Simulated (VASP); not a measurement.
All values below come from PBEsol GGA, VASP's PBE PAW potentials (set 64) (plane waves; VASP).

A VASP calculation is set up with these files.

File KPOINTS:
```
Regular mesh
0
G
  14 14 14
```

POSCAR:
```
TaC
1
    0.0000000000     2.2014298336     2.2014298336
    2.2014298336     0.0000000000     2.2014298336
    2.2014298336     2.2014298336     0.0000000000
Ta C
1 1
Direct
  0.0000000000   0.0000000000   0.0000000000
  0.5000000000   0.5000000000   0.5000000000
```

### INCAR
```
SYSTEM = TaC
PREC = Accurate
ENCUT = 620
EDIFF = 1E-6
NELM = 100
ALGO = Normal
LREAL = .FALSE.
LASPH = .TRUE.
ISMEAR = 1
SIGMA = 0.1
GGA = PS
LMAXMIX = 6
LWAVE = .FALSE.
LCHARG = .FALSE.
IBRION = 2
ISIF = 3
NSW = 40
EDIFFG = -0.02
PSTRESS = 200
```

POTCAR, in this order: Ta_pv C (PBE.64 set). Program: vasp_std.

What VASP printed:

File OSZICAR:
```
       N       E                     dE             d eps       ncg     rms          rms(c)
DAV:   1     0.880007788958E+02    0.88001E+02   -0.92267E+03  2288   0.154E+03
DAV:   2    -0.230613056550E+02   -0.11106E+03   -0.10665E+03  2621   0.348E+02
DAV:   3    -0.266950596265E+02   -0.36338E+01   -0.35347E+01  2981   0.544E+01
DAV:   4    -0.267456045674E+02   -0.50545E-01   -0.50365E-01  2685   0.572E+00
DAV:   5    -0.267462891654E+02   -0.68460E-03   -0.68421E-03  2881   0.554E-01    0.271E+01
DAV:   6    -0.235922594712E+02    0.31540E+01   -0.14112E+01  2483   0.308E+01    0.108E+01
DAV:   7    -0.235308693851E+02    0.61390E-01   -0.28579E-01  2510   0.500E+00    0.631E+00
DAV:   8    -0.235019767309E+02    0.28893E-01   -0.60343E-02  2462   0.225E+00    0.337E-01
DAV:   9    -0.235009817411E+02    0.99499E-03   -0.80539E-03  2599   0.596E-01    0.169E-01
DAV:  10    -0.235007762010E+02    0.20554E-03   -0.12263E-03  2573   0.348E-01    0.257E-02
DAV:  11    -0.235007672514E+02    0.89496E-05   -0.40252E-05  2667   0.729E-02    0.161E-02
DAV:  12    -0.235007661851E+02    0.10663E-05   -0.47021E-06  2565   0.231E-02    0.623E-03
DAV:  13    -0.235007660573E+02    0.12782E-06   -0.18676E-07  1213   0.565E-03
   1 F= -.20837197E+02 E0= -.20837138E+02  d E =-.208372E+02
       N       E                     dE             d eps       ncg     rms          rms(c)
DAV:   1    -0.236652194632E+02   -0.16445E+00   -0.19276E+01  2297   0.636E+01    0.992E+00
DAV:   2    -0.232328645947E+02    0.43235E+00   -0.61189E-01  2345   0.112E+01    0.375E+00
DAV:   3    -0.231122698389E+02    0.12059E+00   -0.23896E-01  2426   0.632E+00    0.479E-01
DAV:   4    -0.231091100097E+02    0.31598E-02   -0.10661E-02  2683   0.126E+00    0.448E-01
DAV:   5    -0.231094160664E+02   -0.30606E-03   -0.12028E-03  2703   0.373E-01    0.455E-02
DAV:   6    -0.231094214043E+02   -0.53380E-05   -0.28118E-05  2558   0.611E-02    0.214E-02
DAV:   7    -0.231094203067E+02    0.10976E-05   -0.42428E-07  1465   0.814E-03    0.267E-03
DAV:   8    -0.231094204359E+02   -0.12920E-06   -0.65318E-08  1213   0.276E-03
   2 F= -.20695865E+02 E0= -.20695942E+02  d E =0.141332E+00
       N       E                     dE             d eps       ncg     rms          rms(c)
DAV:   1    -0.237728532991E+02   -0.66343E+00   -0.11701E+01  2300   0.524E+01    0.737E+00
DAV:   2    -0.235205054999E+02    0.25235E+00   -0.38059E-01  2354   0.823E+00    0.276E+00
DAV:   3    -0.234567060191E+02    0.63799E-01   -0.12624E-01  2438   0.413E+00    0.379E-01
DAV:   4    -0.234539996507E+02    0.27064E-02   -0.86220E-03  2694   0.116E+00    0.286E-01
DAV:   5    -0.234541917448E+02   -0.19209E-03   -0.66683E-04  2679   0.261E-01    0.363E-02
DAV:   6    -0.234541902123E+02    0.15325E-05   -0.27002E-05  2555   0.562E-02    0.201E-02
DAV:   7    -0.234541901719E+02    0.40422E-07   -0.62555E-07  1567   0.931E-03
   3 F= -.20853958E+02 E0= -.20853931E+02  d E =-.167609E-01
       N       E                     dE             d eps       ncg     rms          rms(c)
DAV:   1    -0.234524750989E+02    0.17151E-02   -0.94651E-04  2300   0.454E-01    0.651E-02
DAV:   2    -0.234524541260E+02    0.20973E-04   -0.30900E-05  2354   0.753E-02    0.242E-02
DAV:   3    -0.234524489613E+02    0.51648E-05   -0.10895E-05  2432   0.394E-02    0.315E-03
DAV:   4    -0.234524489587E+02    0.26023E-08   -0.58771E-07  1174   0.986E-03
   4 F= -.20853973E+02 E0= -.20853947E+02  d E =-.167761E-01
```

### OUTCAR
```
------------------------ aborting loop because EDIFF is reached ----------------------------------------
  FORCE on cell =-STRESS in cart. coord.  units (eV):
  Direction    XX          YY          ZZ          XY          YZ          ZX
  --------------------------------------------------------------------------------------
  Total        2.5933669      2.5933669      2.5933669     -0.0000000      0.0000000      0.0000000
  in kB      199.6067784    199.6067784    199.6067784     -0.0000000      0.0000000      0.0000000
  external PRESSURE =      -0.3932216 kB  Pullay stress =     200.0000000 kB
  volume of cell :       20.82
      direct lattice vectors                 reciprocal lattice vectors
     0.000000000  2.183348638  2.183348638    -0.229006028  0.229006028  0.229006028
     2.183348638  0.000000000  2.183348638     0.229006028 -0.229006028  0.229006028
     2.183348638  2.183348638 -0.000000000     0.229006028  0.229006028 -0.229006028
  FREE ENERGIE OF THE ION-ELECTRON SYSTEM (eV)
  ---------------------------------------------------
  free  energy   TOTEN  =       -23.4524489587 eV

  energy  without entropy=      -23.4523707128  energy(sigma->0) =      -23.45242288
  enthalpy is  TOTEN    =       -20.8539731516 eV   P V=        2.5984758071

 reached required accuracy - stopping structural energy minimisation
```
(Selected blocks of OUTCAR.)

### CONTCAR
```
TaC
   1.00000000000000
     0.0000000000000000    2.1833486381442526    2.1833486381442526
     2.1833486381442526    0.0000000000000000    2.1833486381442526
     2.1833486381442526    2.1833486381442526   -0.0000000000000000
  Ta              C
     1     1
Direct
     0.0000000000000000    1.0000000000000000    1.0000000000000000
     0.5000000000000000    0.5000000000000000    0.5000000000000000
```

Energy and stress use the plane-wave basis of the starting cell.

The compound is TaC in the rock salt structure. This run relaxes it under an external pressure of 20 GPa. Symmetry was kept, so distortions that lower it aren't found. The electron count is odd and the run is not spin-polarised, which forces a metal.
